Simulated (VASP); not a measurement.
These are PBEsol GGA, VASP's PBE PAW potentials (set 64) (plane waves; VASP) values and carry that method's errors.

VASP input:

File POSCAR:
```
Ge
1.0
  0.0000000000   2.8373230137   2.8373230137
  2.8373230137   0.0000000000   2.8373230137
  2.8373230137   2.8373230137   0.0000000000
Ge
2
Cartesian
  0.0000000000   0.0000000000   0.0000000000
  1.4186615068   1.4186615068   1.4186615068
```

KPOINTS:
```
k-points along high-symmetry lines
15
Line-mode
Reciprocal
  0.000000   0.000000   0.000000 ! GAMMA
  0.500000   0.000000   0.500000 ! X

  0.500000   0.000000   0.500000 ! X
  0.625000   0.250000   0.625000 ! U

  0.375000   0.375000   0.750000 ! K
  0.000000   0.000000   0.000000 ! GAMMA

  0.000000   0.000000   0.000000 ! GAMMA
  0.500000   0.500000   0.500000 ! L

  0.500000   0.500000   0.500000 ! L
  0.500000   0.250000   0.750000 ! W

  0.500000   0.250000   0.750000 ! W
  0.500000   0.000000   0.500000 ! X
```

INCAR:
```
SYSTEM = Ge
PREC = Accurate; ENCUT = 520; LREAL = F
LASPH = T; ICHARG = 11
EDIFF = 1E-7; NELM = 100; ALGO = Normal
LMAXMIX = 4
ISMEAR = 0; SIGMA = 0.05
GGA = PS
LWAVE = F; LCHARG = F; LORBIT = 11
```

POTCAR, in this order: Ge_d (PBE.64 set). Program: vasp_std. Read from the step before: CHGCAR.

Output of the run:

OUTCAR:
```
 ion  position               nearest neighbor table
   1  0.000  0.000  0.000-   2 2.46   2 2.46   2 2.46   2 2.46
   2  0.250  0.250  0.250-   1 2.46   1 2.46   1 2.46   1 2.46
  LATTYP: Found a face centered cubic cell.
 ALAT       =     5.6746460274
 Subroutine PRICEL returns:
 Original cell was already a primitive cell.
 Subroutine GETGRP returns: Found 48 space group operations
The static configuration has the point symmetry T_d .
 The point group associated with its full space group is O_h .
The dynamic configuration has the point symmetry T_d .
 Subroutine INISYM returns: Found 48 space group operations
   k-points           NKPTS =     90   k-points in BZ     NKDIM =     90   number of bands    NBANDS=     18
   number of dos      NEDOS =    301   number of ions     NIONS =      2
   total plane-waves  NPLWV =  27000
   dimension x,y,z NGX =    30 NGY =   30 NGZ =   30
   dimension x,y,z NGXF=    60 NGYF=   60 NGZF=   60
   ions per type =               2
   PREC   = accura    normal or accurate (medium, high low for compatibility)
   ISTART =      0    job   : 0-new  1-cont  2-samecut
   ICHARG =     11    charge: 1-file 2-atom 10-const
   ISPIN  =      1    spin polarized calculation?
   LNONCOLLINEAR =      F non collinear calculations
   LSORBIT =      F    spin-orbit coupling
   INIWAV =      1    electr: 0-lowe 1-rand  2-diag
   ENCUT  =  520.0 eV  38.22 Ry    6.18 a.u.   7.46  7.46  7.46*2*pi/ulx,y,z
   NELM   =    100;   NELMIN=  2; NELMDL= -5     # of ELM steps
   EDIFF  = 0.1E-06   stopping-criterion for ELM
   LREAL  =      F    real-space projection
   NLSPLINE    = F    spline interpolate recip. space projectors
   LMAXMIX     =    4 max onsite mixed and CHGCAR
   VOSKOWN=      0    Vosko Wilk Nusair interpolation
   EDIFFG = 0.1E-05   stopping-criterion for IOM
   NSW    =      0    number of steps for IOM
   NBLOCK =      1;   KBLOCK =      1    inner block; outer block
   IBRION =     -1    ionic relax: 0-MD 1-quasi-New 2-CG
   NFREE  =      0    steps in history (QN), initial steepest desc. (CG)
   ISIF   =      2    stress and relaxation
   ISYM   =      2    0-nonsym 1-usesym 2-fastsym
   TEIN   =    0.0    initial temperature
   TEBEG  =    0.0;   TEEND  =   0.0 temperature during run
   SMASS  =  -3.00    Nose mass-parameter (am)
   PSTRESS=    0.0 pullay stress
   NELECT =      28.0000    total number of electrons
   EFERMI =   0.00;   METHOD = LEGACY
   ISMEAR =     0;   SIGMA  =   0.05  broadening in eV -4-tet -1-fermi 0-gaus
   IALGO  =     38    algorithm
   LDIAG  =      T    sub-space diagonalisation (order eigenvalues)
   IMIX   =      4    mixing-type and parameters
     AMIX     =   0.40;   BMIX     =  1.00
     AMIX_MAG =   1.60;   BMIX_MAG =  1.00
     AMIN     =   0.10
   GGA     = PS    functional components
   VOSKOWN =     0    Vosko Wilk Nusair interpolation
   LHFCALC =     F    Hartree Fock is set to
   LHFONE  =     F    Hartree Fock one center treatment
   AEXX    =    0.0000 exact exchange contribution
   IVDW    =     0    specifies the selected vdW correction
   LEPSILON=     F    determine dielectric tensor
   LRPA    =     F    only Hartree local field effects (RPA)
  energy-cutoff  :      520.00
  volume of cell :       45.68
      direct lattice vectors                 reciprocal lattice vectors
     0.000000000  2.837323014  2.837323014    -0.176222445  0.176222445  0.176222445
     2.837323014  0.000000000  2.837323014     0.176222445 -0.176222445  0.176222445
     2.837323014  2.837323014  0.000000000     0.176222445  0.176222445 -0.176222445
 k-point     1 :   0.0000 0.0000 0.0000  plane waves:    1243
 k-point     2 :   0.0357 0.0000 0.0357  plane waves:    1243
 k-point     3 :   0.0714 0.0000 0.0714  plane waves:    1243
 k-point     4 :   0.1071 0.0000 0.1071  plane waves:    1247
 k-point     5 :   0.1429 0.0000 0.1429  plane waves:    1239
 k-point     6 :   0.1786 0.0000 0.1786  plane waves:    1239
 k-point     7 :   0.2143 0.0000 0.2143  plane waves:    1243
 k-point     8 :   0.2500 0.0000 0.2500  plane waves:    1243
 k-point     9 :   0.2857 0.0000 0.2857  plane waves:    1246
...
```

### OSZICAR
```
       N       E                     dE             d eps       ncg     rms          rms(c)
DAV:   1     0.161274329245E+03    0.16127E+03   -0.15360E+04  3288   0.423E+03
DAV:   2     0.126810554144E+02   -0.14859E+03   -0.14647E+03  3272   0.531E+02
DAV:   3    -0.731789288288E+01   -0.19999E+02   -0.19636E+02  3584   0.145E+02
DAV:   4    -0.799938593389E+01   -0.68149E+00   -0.66915E+00  3630   0.298E+01
DAV:   5    -0.801267639937E+01   -0.13290E-01   -0.13249E-01  3634   0.419E+00
DAV:   6    -0.801304714768E+01   -0.37075E-03   -0.37063E-03  3676   0.632E-01
DAV:   7    -0.801306309995E+01   -0.15952E-04   -0.15952E-04  3950   0.127E-01
DAV:   8    -0.801306369320E+01   -0.59324E-06   -0.59380E-06  3672   0.209E-02
DAV:   9    -0.801306372665E+01   -0.33457E-07   -0.33450E-07  3008   0.467E-03
   1 F= -.80130637E+01 E0= -.80115745E+01  d E =-.297846E-02
```

### OUTCAR
```
 val. band max:        4.7749872293   @ k =   0.0000   0.0000   0.0000

 cond. band min:       4.8706573628   @ k =   0.5000   0.5000   0.5000



 k-point     1 :       0.0000    0.0000    0.0000
  band No.  band energies     occupation
      1     -19.9757      2.00000
      2     -19.9757      2.00000
      3     -19.9757      2.00000
      4     -19.9398      2.00000
      5     -19.9398      2.00000
      6     -19.7325      2.00000
      7     -19.7325      2.00000
      8     -19.7325      2.00000
      9     -19.7197      2.00000
     10     -19.7197      2.00000
     11      -7.9537      2.00000
     12       4.6877      1.99721
     13       4.7750      1.39710
     14       4.7750      1.39693
     15       4.7750      1.39693
     16       7.3034      0.00000
     17       7.3034      0.00000
     18       7.3034      0.00000

 k-point     2 :       0.0357    0.0000    0.0357
  band No.  band energies     occupation
      1     -19.9768      2.00000
      2     -19.9762      2.00000
      3     -19.9762      2.00000
      4     -19.9391      2.00000
      5     -19.9374      2.00000
      6     -19.7377      2.00000
      7     -19.7317      2.00000
      8     -19.7317      2.00000
      9     -19.7204      2.00000
     10     -19.7160      2.00000
     11      -7.9330      2.00000
     12       4.0474      2.00000
     13       4.6726      1.99936
     14       4.6726      1.99936
     15       5.4083      0.00000
     16       7.2298      0.00000
     17       7.4319      0.00000
     18       7.4319      0.00000

 k-point     3 :       0.0714    0.0000    0.0714
  band No.  band energies     occupation
      1     -19.9793      2.00000
      2     -19.9776      2.00000
      3     -19.9776      2.00000
      4     -19.9369      2.00000
      5     -19.9310      2.00000
      6     -19.7478      2.00000
      7     -19.7296      2.00000
      8     -19.7296      2.00000
      9     -19.7223      2.00000
     10     -19.7106      2.00000
...
```

The density is held fixed in this step, so its total energy and stress have no physical meaning.

The compound is Ge in the diamond structure. It was relaxed first. The band edges printed in OUTCAR don't bound a gap: 28 electrons fill 14 bands, and bands 14 and 15 touch at Γ (4.7750 eV), with band 12 just below them at 4.6877 eV. PBEsol without spin-orbit coupling thus gives no gap here, whereas real germanium is a semiconductor.
